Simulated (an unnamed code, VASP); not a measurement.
# SiTe2 in two plane-wave programs

Wanted: the spread between two codes on one cell, functional and k mesh. The cell is generated by rule, not measured, and may not be a known phase. The cell is taken from a series of runs on this material, whose earlier steps may have relaxed, scaled, displaced or heated it; both programs get it as it stands.

Calculated with the unnamed code; plane waves, with VASP 6.6.1 beside it; r2SCAN.

The structure was built from a prototype and need not be the compound's stable phase.

## (1) Set-up

It takes space group Pnnm (No. 58, orthorhombic). The conventional cell has a = 6.484 Å, b = 6.484 Å, c = 4.022 Å, α = 90.00°, β = 90.00°, γ = 90.00°. Nearest to Si lie 6 Te at 2.71 to 2.77 Å. Te has 3 Si at 2.71 to 2.77 Å nearest. Farther neighbours and most contacts between anions are not listed.

As a file:

```
Si Te
1.0
     6.48362    0.00000    0.00000
     0.00000    6.48362    0.00000
     0.00000    0.00000    4.02187
Si Te
2 4
Direct
  0.00000 0.00000 0.00000
  0.50000 0.50000 0.50000
  0.31728 0.28674 0.00000
  0.68272 0.71326 0.00000
  0.81728 0.21326 0.50000
  0.18272 0.78674 0.50000
```

## (2) VASP: single point, r2SCAN, pair 1

A single point takes one fixed geometry, so differences don't come from the geometry; what else differs is listed under the comparison.

Lines of VASP's logs that name or quote its potential files are left out.

Contents of INCAR:

```
SYSTEM = SiTe2
PREC = Accurate
ENCUT = 550
EDIFF = 1E-06
NELM = 120
ISMEAR = 1
SIGMA = 0.2
LREAL = .FALSE.
ALGO = Normal
METAGGA = R2SCAN
LASPH = .TRUE.
NBANDS = 22
LORBIT = 11
LWAVE = .FALSE.
LCHARG = .FALSE.
ISIF = 2
GGA_COMPAT = .FALSE.
LMIXTAU = .TRUE.
KPAR = 2
```

Contents of POSCAR:

```
SiTe2
1.0
    6.4836180842      0.0000000000      0.0000000000
    0.0000000000      6.4836180842      0.0000000000
    0.0000000000      0.0000000000      4.0218749053
Si Te
2 4
Direct
    0.0000000000      0.0000000000      0.0000000000
    0.5000000000      0.5000000000      0.5000000000
    0.3172755433      0.2867385967      0.0000000000
    0.6827244567      0.7132614033      0.0000000000
    0.8172755433      0.2132614033      0.5000000000
    0.1827244567      0.7867385967      0.5000000000
```

Contents of KPOINTS:

```
Automatic mesh
0
Gamma
6 6 12
0 0 0
```

Potentials, in the order of the species: Si and Te (PBE family, release 64).

The run is started by

```console
mpirun -np 2 vasp_std
```

Numbers of over 12 decimals in the logs are rounded to 6 here.

Log:

```text
[banner, memory and clock lines left out]
running    2 mpi-ranks, on    1 nodes
 distrk:  each k-point on    1 cores,    2 groups
 distr:  one band on    1 cores,    1 groups

 POSCAR found type information on POSCAR SiTe
 POSCAR found :  2 types and       6 ions
|                                                                             |
|               ----> ADVICE to this user running VASP <----                  |
|                                                                             |
|     You enforced a specific xc type in the INCAR file but a different       |
|     [... a line on the potential file left out ...]
|     I HOPE YOU KNOW WHAT YOU ARE DOING!                                     |
|                                                                             |

 LDA part: xc-table for (None), standard interpolation
 POSCAR, INCAR and KPOINTS ok, starting setup
 FFT: planning ... GRIDC
 FFT: planning ... GRID_SOFT
 FFT: planning ... GRID
 WAVECAR not read
 entering main loop
       N       E                     dE             d eps       ncg     rms          rms(c)
DAV:   1     0.422598464586E+02    0.42260E+02   -0.12584E+04  4928   0.126E+03
DAV:   2    -0.111817918468E+03   -0.15408E+03   -0.14735E+03  6410   0.180E+02
DAV:   3    -0.122419771371E+03   -0.10602E+02   -0.10231E+02  6148   0.490E+01
DAV:   4    -0.122655928145E+03   -0.23616E+00   -0.23527E+00  6092   0.850E+00
DAV:   5    -0.122663015389E+03   -0.70872E-02   -0.70850E-02  6710   0.152E+00    0.109E+01
DAV:   6    -0.119043422602E+03    0.36196E+01   -0.31619E-01  5534   0.448E+00    0.778E+00
DAV:   7    -0.115543929282E+03    0.34995E+01   -0.19664E+00  5804   0.720E+00    0.408E+00
DAV:   8    -0.117140454441E+03   -0.15965E+01   -0.41355E-01  5378   0.436E+00    0.824E-01
DAV:   9    -0.117531282986E+03   -0.39083E+00   -0.15710E-01  5792   0.270E+00    0.667E-01
DAV:  10    -0.117598114598E+03   -0.66832E-01   -0.69794E-02  5378   0.223E+00    0.264E-01
DAV:  11    -0.117600093885E+03   -0.19793E-02   -0.12088E-02  5372   0.846E-01    0.263E-01
DAV:  12    -0.117597268232E+03    0.28257E-02   -0.54115E-03  5780   0.537E-01    0.174E-01
DAV:  13    -0.117601747179E+03   -0.44789E-02   -0.13442E-03  5702   0.268E-01    0.951E-02
DAV:  14    -0.117605419706E+03   -0.36725E-02   -0.17893E-03  5402   0.347E-01    0.428E-02
DAV:  15    -0.117605418958E+03    0.74811E-06   -0.60155E-05  6058   0.493E-02    0.410E-02
DAV:  16    -0.117605466874E+03   -0.47916E-04   -0.33416E-05  5354   0.510E-02    0.148E-02
DAV:  17    -0.117605497889E+03   -0.31015E-04   -0.17270E-05  5672   0.342E-02    0.902E-03
DAV:  18    -0.117605508445E+03   -0.10556E-04   -0.33667E-06  4586   0.171E-02    0.880E-03
DAV:  19    -0.117605509463E+03   -0.10180E-05   -0.66638E-07  2926   0.795E-03    0.622E-03
DAV:  20    -0.117605509308E+03    0.15546E-06   -0.16001E-07  2740   0.320E-03
   1 F= -.11760551E+03 E0= -.11760667E+03  d E =0.349395E-02
```

From OUTCAR (step 2):

```text
ion  position               nearest neighbor table
   1  0.000  0.000  0.000-   5 2.71   6 2.71   5 2.71   6 2.71   3 2.77   4 2.77
   2  0.500  0.500  0.500-   3 2.71   4 2.71   3 2.71   4 2.71   5 2.77   6 2.77
   3  0.317  0.287  0.000-   2 2.71   2 2.71   1 2.77   4 3.64
   4  0.683  0.713  0.000-   2 2.71   2 2.71   1 2.77   3 3.64
   5  0.817  0.213  0.500-   1 2.71   1 2.71   2 2.77   6 3.64
   6  0.183  0.787  0.500-   1 2.71   1 2.71   2 2.77   5 3.64

  LATTYP: Found a simple tetragonal cell.
 ALAT       =     6.4836180842
 C/A-ratio  =     0.6203133579

 Subroutine GETGRP returns: Found  8 space group operations
 (whereof  4 operations were pure point group operations)

The static configuration has the point symmetry C_2h.
 The point group associated with its full space group is D_2h.

 Found    112 irreducible k-points:

   k-points           NKPTS =    112   k-points in BZ     NKDIM =    112   number of bands    NBANDS=     22

   dimension x,y,z NGX =    50 NGY =   50 NGZ =   32
   dimension x,y,z NGXF=   100 NGYF=  100 NGZF=   64

   ENCUT  =  550.0 eV  40.42 Ry    6.36 a.u.  12.40 12.40  7.69*2*pi/ulx,y,z

   NELECT =      32.0000    total number of electrons

 k-points in reciprocal lattice and weights: Automatic mesh
   0.00000000  0.00000000  0.00000000       0.002
   0.16666667  0.00000000  0.00000000       0.005
   0.00000000  0.16666667  0.00000000       0.005
   0.33333333  0.00000000  0.00000000       0.005
   0.00000000  0.33333333  0.00000000       0.005
   0.50000000  0.00000000  0.00000000       0.002
   0.00000000  0.50000000  0.00000000       0.002
   0.16666667  0.16666667  0.00000000       0.009
   0.33333333  0.16666667  0.00000000       0.009
[...]
-0.33333333  0.50000000  0.50000000       0.005
   0.50000000  0.50000000  0.50000000       0.002

 average (electrostatic) potential at core
       1 -87.5372       2 -87.5372       3 -93.3225       4 -93.3225       5 -93.3225
       6 -93.3225

 E-fermi :   6.0067

 k-point     1 :       0.0000    0.0000    0.0000
  band No.  band energies     occupation
    ...
     11       3.9132      2.00000
     12       4.5348      2.00000
     13       4.9381      2.00000
     14       5.0949      2.00000
     15       5.9356      1.56165
     16       6.2677     -0.06913
     17       6.4741     -0.00465
     18       6.8942     -0.00000
     19       8.0842     -0.00000
     20       8.1262     -0.00000
    ...

 k-point     2 :       0.1667    0.0000    0.0000
  band No.  band energies     occupation
    ...
     12       4.2818      2.00000
     13       4.9919      2.00000
     14       5.2243      2.00000
     15       5.8689      1.91210
     16       5.9292      1.60472
     17       6.5120     -0.00206
     18       6.6686     -0.00003
     19       8.1103     -0.00000
     20       8.3971     -0.00000
     21       8.9469     -0.00000
    ...

 k-point     3 :       0.0000    0.1667    0.0000
  band No.  band energies     occupation
    ...
     11       3.6674      2.00000
     12       4.2639      2.00000
     13       5.0933      2.00000
     14       5.1327      2.00000
     15       5.7448      2.06895
     16       6.2675     -0.06918
     17       6.4819     -0.00396
     18       6.6819     -0.00002
     19       8.0286     -0.00000
     20       8.2896     -0.00000
    ...

  Total       -0.2570502     -0.1542351     -0.1773216      0.0000000      0.0000000      0.0000000
  in kB       -2.4359317     -1.4616066     -1.6803847      0.0000000      0.0000000      0.0000000
  external PRESSURE =      -1.8593076 kB  Pullay stress =       0.0000000 kB

  energy-cutoff  :      550.00
  volume of cell :      169.07
      direct lattice vectors                 reciprocal lattice vectors
     6.483618084  0.000000000  0.000000000     0.154234871  0.000000000  0.000000000
     0.000000000  6.483618084  0.000000000     0.000000000  0.154234871  0.000000000
     0.000000000  0.000000000  4.021874905     0.000000000  0.000000000  0.248640254

 POSITION                                       TOTAL-FORCE (eV/Angst)
 -----------------------------------------------------------------------------------
      0.00000      0.00000      0.00000        -0.000000      0.000000      0.000000
      3.24181      3.24181      2.01094        -0.000000      0.000000      0.000000
      2.05709      1.85910      0.00000         0.070771     -0.089767      0.000000
      4.42652      4.62451      0.00000        -0.070771      0.089767     -0.000000
      5.29890      1.38271      2.01094         0.070771      0.089767      0.000000
      1.18472      5.10091      2.01094        -0.070771     -0.089767     -0.000000
 -----------------------------------------------------------------------------------
    total drift:                               -0.000000      0.000000      0.000000

  FREE ENERGIE OF THE ION-ELECTRON SYSTEM (eV)
  ---------------------------------------------------
  free  energy   TOTEN  =      -117.6055093075 eV

  energy  without entropy=     -117.6090032552  energy(sigma->0) =     -117.60667396

 total charge
# of ion       s       p       d       tot
------------------------------------------
    1        0.787   0.697   0.000   1.483
    2        0.787   0.697   0.000   1.483
    3        1.398   1.961   0.041   3.400
    4        1.398   1.961   0.041   3.400
    5        1.398   1.961   0.041   3.400
    6        1.398   1.961   0.041   3.400
--------------------------------------------------
tot          7.164   9.239   0.162  16.566

[... 3 further parts left out ...]
```

The run ends at a pressure of -0.19 GPa, with forces up to 0.11 eV/Å.

## (3) the unnamed code: single point, r2SCAN, pair 1

The unnamed code runs on its default PAW (the set named soft_2) files.

The same cell, functional, mesh and smearing now go to the unnamed code, which takes its cutoff from its data sets.

Contents of input.yaml:

```yaml
crystal:
  lattice:
    - [6.4836180842, 0.0, 0.0]
    - [0.0, 6.4836180842, 0.0]
    - [0.0, 0.0, 4.0218749053]
  atoms:
    - { symbol: Si, position: [0.0, 0.0, 0.0] }
    - { symbol: Si, position: [0.5, 0.5, 0.5] }
    - { symbol: Te, position: [0.3172755433, 0.2867385967, 0.0] }
    - { symbol: Te, position: [0.6827244567, 0.7132614033, 0.0] }
    - { symbol: Te, position: [0.8172755433, 0.2132614033, 0.5] }
    - { symbol: Te, position: [0.1827244567, 0.7867385967, 0.5] }
kpoints:
  mp_grid: { grid: [6, 6, 12] }
hamiltonian:
  xc: r2scan
scf:
  occupations: { method: methfessel_paxton, width: 0.2 }
output:
  forces: true
  stress: true
  eigenvalues: true
```

The run is started by

```console
dft run input.yaml --threads 8 --pin off --max-ram 14336MiB --backend cpu --events-out ev --progress --plain --runs-dir out
```

Log:

```text
Engine: dft, aarch64-unknown-linux-gnu
Pseudopotentials: kind: paw
Pseudopotential: Si, paw, valence charge 4, recommended cutoff 500 eV (meta_gga), Si.paw
Pseudopotential: Te, paw, valence charge 16, recommended cutoff 500 eV (meta_gga), Te.paw
Functional definition: r2SCAN
  parameter k0 = 0.174
  parameter k1 = 0.065
  parameter a1 = 4.9479
  exchange = r2scan_x(k0 = k0, k1 = k1, a1 = a1)
  correlation = r2scan_c
Crystal: 6 atoms, lattice volume = 169.069 Å³
Basis set: ecut = 500 eV, 4307 PW (Γ), exchange–correlation on 192×192×120 points (64 copies of the dense FFT grid, shifted against one another)
Bands: 44, of which v1, the nominal top of the filled ones, is band 36 counted from 1 (35 counted from 0)
Symmetry: 8 space group operations
Space group: Pnnm (ITA 58), of the structure as read, at distance tolerance 5.5e-5 Å
k-points: 112 of 432
Non-local potential: Si, projectors of the file, l = 0: 2, l = 1: 2, l = 2: 2
Non-local potential: Te, projectors of the file, l = 0: 2, l = 1: 2, l = 2: 2, l = 3: 2
PAW form: soft (Blöchl's): semilocal exchange-correlation on the pseudo side does not see the compensation charge
PAW frozen core: Si, regenerated for the run's functional (the file was generated under x = pbe(κ = 0.804, μ = 0.219515), c = pbe(β = 0.066725))
PAW frozen core: Te, regenerated for the run's functional (the file was generated under x = pbe(κ = 0.804, μ = 0.219515), c = pbe(β = 0.066725))
PAW one-centre angular grid: Si, 302 points (default); XC on 160 Gauss nodes
PAW one-centre angular grid: Te, 590 points (default); XC on 160 Gauss nodes
Initial density: superposition of atomic densities (neutral atoms: chi_scale 0, normalization atom), corrected by the library's trained network
Initial wavefunctions: pseudopotential atomic-orbital guess
Functional: x = r2scan, c = r2scan; τ floored in thin density (d = 2e-4 eV/Å³)
SCF iter   1: F=—  HF=-29255.805526 eV  |F-HF|=—  |Δ(HF+E_count)|=         —  Δρ=5.29e-3  dr2=9.16e-2  dr2_τ=7.96e-3  ethr=1.77e-3  ⟨swp⟩=7.3  Hψ=20736  notcnv=0
preconditioner: auto → Kerker (q_TF=auto, 2.366 Å⁻¹)  [metal: Δε(μ)=0.009 eV  Ē_g=8.725 eV  σ=0.200 eV  W_gap=0.04  n_scr=38 (ndim 8)  ℏωp=16.2 eV  f_vac=0.009  D(μ)=2.79/eV (n_scr^D=10)]
SCF iter   2: F=—  HF=-29255.842225 eV  |F-HF|=—  |Δ(HF+E_count)|=   3.67e-2  S|Δr|=    0.00e0  Δρ=3.20e-3  dr2=3.00e-2  dr2_τ=1.12e-4  ethr=1.27e-4  ⟨swp⟩=2.0  Hψ=6891  notcnv=0
SCF iter   3: F=—  HF=-29255.837057 eV  |F-HF|=—  |Δ(HF+E_count)|=   5.17e-3  S|Δr|=    0.00e0  Δρ=5.61e-4  dr2=5.48e-4  dr2_τ=1.27e-5  ethr=4.16e-5  ⟨swp⟩=2.0  Hψ=5966  notcnv=0
SCF iter   4: F=—  HF=-29255.837115 eV  |F-HF|=—  |Δ(HF+E_count)|=   5.86e-5  S|Δr|=    0.00e0  Δρ=2.36e-4  dr2=1.69e-4  dr2_τ=9.99e-7  ethr=7.61e-7  ⟨swp⟩=2.9  Hψ=9699  notcnv=0
SCF iter   5: F=—  HF=-29255.837128 eV  |F-HF|=—  |Δ(HF+E_count)|=   1.24e-5  S|Δr|=    0.00e0  Δρ=8.57e-5  dr2=3.38e-5  dr2_τ=2.13e-7  ethr=2.35e-7  ⟨swp⟩=2.4  Hψ=6049  notcnv=0
SCF iter   6: F=—  HF=-29255.837157 eV  |F-HF|=—  |Δ(HF+E_count)|=   2.93e-5  S|Δr|=    0.00e0  Δρ=2.94e-5  dr2=3.22e-6  dr2_τ=1.73e-8  ethr=4.69e-8  ⟨swp⟩=2.0  Hψ=6420  notcnv=0
SCF iter   7: F=—  HF=-29255.837157 eV  |F-HF|=—  |Δ(HF+E_count)|=   6.20e-7  S|Δr|=    0.00e0  Δρ=9.56e-6  dr2=1.82e-7  dr2_τ=3.14e-9  ethr=4.48e-9  ⟨swp⟩=2.0  Hψ=6427  notcnv=0
SCF iter   8: F=-29255.837158 eV  HF=-29255.837158 eV  |F-HF|=3.49e-9  |Δ(HF+E_count)|=   2.57e-8  S|Δr|=    0.00e0  Δρ=3.31e-6  dr2=2.06e-8  dr2_τ=7.86e-10  ethr=1.39e-10  ⟨swp⟩=11.4  Hψ=21339  notcnv=0
SCF 1 converged in 8 iterations: F = -29255.837158 eV  dr2 = 2.06e-8
  greatest PAW one-centre occupation: 0.997 electrons in one spin orbital (limit 2), on the Te atom at site 3 (counted from 0), in its partial waves of l = 2
SCF converged after 8 iterations
Stability not checked: this state was not tested for a lower state beside it, because cold or Methfessel-Paxton smearing, or corrected tetrahedra, fill the levels in a way that the test cannot read (fill_not_monotonic; see scf.lower_state_search)
Free energy (F): -29255.837158 eV
Harris-Foulkes:  -29255.837158 eV  (|F-HF|=3.49e-9)
Internal energy: -29255.840825 eV  (E = F + TS)
E sigma→0 (E₀):  -29255.838074 eV
Entropy (-TS):   0.003668 eV (0.611 meV/atom)
Fermi energy:    8.356866 eV
--- Per-component energies (eV) ---
  E_band       = -1083.179819
  E_kinetic    = 800.782400
  E_local      = -5249.593473  (includes V_loc(G=0)·N_el)
  E_nonlocal   = -1193.987985
  E_hartree    = 3321.892200
  E_xc         = -562.227104
  E_vxc        = -544.671148  (∫ρ·V_xc dr)
  E_paw        = -19784.255542  (= ΣΔE_a)
  E_vpaw       = -1570.822736  (= ΣTr[D̂ρ^β])
  E_aug_tail   = -0.000147  (compensation charges beyond the density's cutoff)
  E_vtau       = 31.328234  (kinetic-family band-sum trace: ∫τ·v_τ [+ j·A + Jᵃ·Aᵃ] dr)
  E_ewald      = -6589.437731
  E_core_change = 0.986556  (= ΣΔE_core)
  E_smearing   = 0.003668  (= −TS)
  E_closure    = 0.000000  (closes the sum)
  Σ components = -29255.837158   (vs F -29255.837158, Δ=0.00e0)
--- Forces (eV/Å), atoms counted from 1 ---
  atom   1  Si     0.00000000     0.00000000     0.00000000
  atom   2  Si     0.00000000     0.00000000     0.00000000
  atom   3  Te     0.07520016    -0.08731368     0.00000000
  atom   4  Te    -0.07520016     0.08731368     0.00000000
  atom   5  Te     0.07520016     0.08731368     0.00000000
  atom   6  Te    -0.07520016    -0.08731368     0.00000000
  max |Σ_I F_I| component: 1.39e-17 eV/Å
--- Stress (GPa, compression-positive) ---
       -0.256077       0.000000       0.000000
        0.000000      -0.178383       0.000000
        0.000000       0.000000      -0.205097
  P = ⅓ Tr σ = -0.2132 GPa (-2.132 kbar)
--- Band table (eV; the first three rows and the last of 112) ---
  k-point 0: bands = [... 32 lower, 7.2883, 7.4455, 8.2826, 8.6174, 8.8274, 9.2419, 10.4366, 10.4811, ... 4 higher]
  k-point 1: bands = [... 32 lower, 6.9423, 7.7275, 8.3918, 8.6249, 9.1458, 9.2448, 10.7693, 10.7897, ... 4 higher]
  k-point 2: bands = [... 32 lower, 6.0444, 8.3030, 8.3699, 8.3773, 8.8666, 10.1949, 11.1060, 11.3469, ... 4 higher]
  k-point 111: bands = [... 32 lower, 7.1819, 7.1819, 7.6657, 7.6657, 8.2097, 8.2097, 11.7314, 11.7314, ... 4 higher]
```

Wall time 21 s (8 threads of Arm Neoverse N1, shared host); peak memory 1.5 GiB.

The run ends at a pressure of -0.21 GPa, with forces up to 0.12 eV/Å.

## (4) Differences

Known differences besides the potentials themselves: VASP keeps PBE cores, the unnamed code makes them for the functional; the data sets hold 72 valence electrons in the unnamed code (on its default PAW (the set named soft_2) files) and 32 in VASP; the cutoff is 500 eV in the unnamed code and 550 eV in VASP. Total energies have different zeros and are not compared.

The two programs side by side:

| quantity | unnamed code | VASP | difference |
| --- | --- | --- | --- |
| pressure (GPa) | -0.21 | -0.19 | -0.03 |

Forces (eV/Å; atoms numbered as in POSCAR):

| atom | unnamed code x, y, z | VASP x, y, z |
| --- | --- | --- |
| Si1 | 0.000, 0.000, 0.000 | 0.000, 0.000, 0.000 |
| Si2 | 0.000, 0.000, 0.000 | 0.000, 0.000, 0.000 |
| Te3 | 0.075, -0.087, 0.000 | 0.071, -0.090, 0.000 |
| Te4 | -0.075, 0.087, 0.000 | -0.071, 0.090, 0.000 |
| Te5 | 0.075, 0.087, 0.000 | 0.071, 0.090, 0.000 |
| Te6 | -0.075, -0.087, 0.000 | -0.071, -0.090, 0.000 |

The forces differ by 2.4 meV/Å r.m.s., which is 4.4 % of the r.m.s. force of 0.054 eV/Å (both taken over all components).

(Part 1 of 2 ends here.)

[Lines on the potential files, build, host, timing and source positions are cut from VASP's logs without a mark.]

[Logs are printed without paths, hosts, clocks, repeated set-up lines and the standing remarks that a program may print on its own settings, such as how far it seeks lower states.]

[Hosts, paths, dates, database ids (printed as entryN), source tags and the programs' standing remarks are cut or masked in the printed files.]

[VASP runs that did not converge can be left out without a line of their own.]
